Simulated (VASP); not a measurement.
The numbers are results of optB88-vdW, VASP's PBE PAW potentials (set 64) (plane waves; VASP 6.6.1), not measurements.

Input for VASP

**KPOINTS**
```
Automatic mesh
0
Gamma
  5 5 5
0 0 0
```

**INCAR**
```
SYSTEM = SrTiO3
PREC = Accurate
ENCUT = 520
EDIFF = 1E-6
NELM = 100
ALGO = Normal
LREAL = .FALSE.
LASPH = .TRUE.
ISMEAR = 0
SIGMA = 0.05
GGA = BO
PARAM1 = 0.1833333333
PARAM2 = 0.22
LUSE_VDW = .TRUE.
AGGAC = 0.0
LMAXMIX = 4
LWAVE = .FALSE.
LCHARG = .FALSE.
IBRION = 2
ISIF = 3
NSW = 60
EDIFFG = -0.02
```

POSCAR:
```
SrTiO3
1
    3.9259010364     0.0000000000    -0.0000000000
   -0.0000000000     3.9259010364     0.0000000000
    0.0000000000     0.0000000000     3.9259010364
Sr Ti O
1 1 3
Direct
  0.0000000000   0.0000000000   0.0000000000
  0.5000000000   0.5000000000   0.5000000000
  0.5000000000   0.0000000000   0.5000000000
  0.0000000000   0.5000000000   0.5000000000
  0.5000000000   0.5000000000   0.0000000000
```

POTCAR, in this order: Sr_sv Ti_sv O (PBE.64 set). Program: vasp_std.

What VASP printed:

File OSZICAR:
```
       N       E                     dE             d eps       ncg     rms          rms(c)
DAV:   1     0.467511155219E+03    0.46751E+03   -0.22112E+04   480   0.184E+03
DAV:   2     0.587186600987E+01   -0.46164E+03   -0.45464E+03   560   0.508E+02
DAV:   3    -0.399009952596E+02   -0.45773E+02   -0.45609E+02   696   0.151E+02
DAV:   4    -0.418225662031E+02   -0.19216E+01   -0.19209E+01   688   0.281E+01
DAV:   5    -0.418835521989E+02   -0.60986E-01   -0.60982E-01   648   0.386E+00    0.270E+01
DAV:   6    -0.310088783490E+02    0.10875E+02   -0.72463E+01   752   0.758E+01    0.165E+01
DAV:   7    -0.309994572294E+02    0.94211E-02   -0.10185E+01   624   0.253E+01    0.108E+01
DAV:   8    -0.309620864876E+02    0.37371E-01   -0.19574E+00   608   0.150E+01    0.297E+00
DAV:   9    -0.308954300845E+02    0.66656E-01   -0.41513E-01   600   0.626E+00    0.936E-01
DAV:  10    -0.308959573071E+02   -0.52722E-03   -0.10310E-01   672   0.251E+00    0.748E-01
DAV:  11    -0.308902700921E+02    0.56872E-02   -0.56512E-02   704   0.187E+00    0.199E-01
DAV:  12    -0.308900055527E+02    0.26454E-03   -0.23007E-03   600   0.502E-01    0.120E-01
DAV:  13    -0.308898388962E+02    0.16666E-03   -0.79535E-04   616   0.291E-01    0.442E-02
DAV:  14    -0.308898547050E+02   -0.15809E-04   -0.12290E-04   648   0.855E-02    0.225E-02
DAV:  15    -0.308898526906E+02    0.20143E-05   -0.74141E-06   600   0.299E-02    0.126E-02
DAV:  16    -0.308898522023E+02    0.48828E-06   -0.86328E-07   304   0.113E-02
   1 F= -.30889852E+02 E0= -.30889852E+02  d E =-.308899E+02
```

### OUTCAR
```
------------------------ aborting loop because EDIFF is reached ----------------------------------------
  FORCE on cell =-STRESS in cart. coord.  units (eV):
  Direction    XX          YY          ZZ          XY          YZ          ZX
  --------------------------------------------------------------------------------------
  Total       -0.0104713     -0.0104713     -0.0104713     -0.0000000      0.0000000      0.0000000
  in kB       -0.2772641     -0.2772641     -0.2772641     -0.0000000      0.0000000      0.0000000
  external PRESSURE =      -0.2772641 kB  Pullay stress =       0.0000000 kB
  volume of cell :       60.51
      direct lattice vectors                 reciprocal lattice vectors
     3.925901036  0.000000000  0.000000000     0.254718596  0.000000000  0.000000000
     0.000000000  3.925901036  0.000000000     0.000000000  0.254718596  0.000000000
     0.000000000  0.000000000  3.925901036     0.000000000  0.000000000  0.254718596
 POSITION                                       TOTAL-FORCE (eV/Angst)
 -----------------------------------------------------------------------------------
      0.00000      0.00000      0.00000         0.000000      0.000000      0.000000
      1.96295      1.96295      1.96295         0.000000      0.000000      0.000000
      1.96295      0.00000      1.96295         0.000000      0.000000      0.000000
      0.00000      1.96295      1.96295         0.000000      0.000000      0.000000
      1.96295      1.96295      0.00000         0.000000      0.000000      0.000000
 -----------------------------------------------------------------------------------
    total drift:                                0.000000      0.000000     -0.000000
  FREE ENERGIE OF THE ION-ELECTRON SYSTEM (eV)
  ---------------------------------------------------
  free  energy   TOTEN  =       -30.8898522023 eV

  energy  without entropy=      -30.8898522023  energy(sigma->0) =      -30.88985220

 reached required accuracy - stopping structural energy minimisation
```
(Selected blocks of OUTCAR.)

### OUTCAR
```
 val. band max:        3.7008038791   @ k =   0.4000   0.4000   0.4000

 cond. band min:       5.6486904205   @ k =   0.0000   0.0000   0.0000


 Fermi energy:         4.0519846173

 k-point     1 :       0.0000    0.0000    0.0000
  band No.  band energies     occupation
      1     -52.6212      2.00000
      2     -29.0360      2.00000
      3     -28.9566      2.00000
      4     -28.9566      2.00000
      5     -28.9566      2.00000
      6     -13.4259      2.00000
      7     -12.4653      2.00000
      8     -12.4653      2.00000
      9     -10.9993      2.00000
     10     -10.9993      2.00000
     11     -10.9993      2.00000
     12       1.0449      2.00000
     13       1.0449      2.00000
     14       1.0449      2.00000
     15       2.6853      2.00000
     16       2.6853      2.00000
     17       2.6853      2.00000
     18       3.4605      2.00000
     19       3.4605      2.00000
     20       3.4605      2.00000
     21       5.6487      0.00000
     22       5.6487      0.00000
     23       5.6487      0.00000
     24       7.9706      0.00000

 k-point     2 :       0.2000    0.0000    0.0000
  band No.  band energies     occupation
      1     -52.6207      2.00000
      2     -29.0700      2.00000
      3     -28.9557      2.00000
      4     -28.9557      2.00000
      5     -28.9374      2.00000
      6     -13.4682      2.00000
      7     -12.4523      2.00000
      8     -12.4520      2.00000
      9     -10.9843      2.00000
     10     -10.9843      2.00000
     11     -10.7573      2.00000
     12       0.5691      2.00000
     13       1.0263      2.00000
     14       1.0263      2.00000
     15       2.2419      2.00000
     16       2.2419      2.00000
     17       2.3839      2.00000
     18       2.5067      2.00000
     19       3.2779      2.00000
     20       3.2779      2.00000
     21       5.7004      0.00000
     22       6.3796      0.00000
     23       6.3796      0.00000
     24       7.9764      0.00000
...
```

The compound is SrTiO3 in the cubic perovskite structure, the ideal cubic form; the compound distorts only at low temperature. It was relaxed first. The start is the result of an earlier pass. The 5 5 5 mesh misses the zone corner R (0.5 0.5 0.5), where the valence band has its true maximum, so the gap between the printed band edges is too wide.
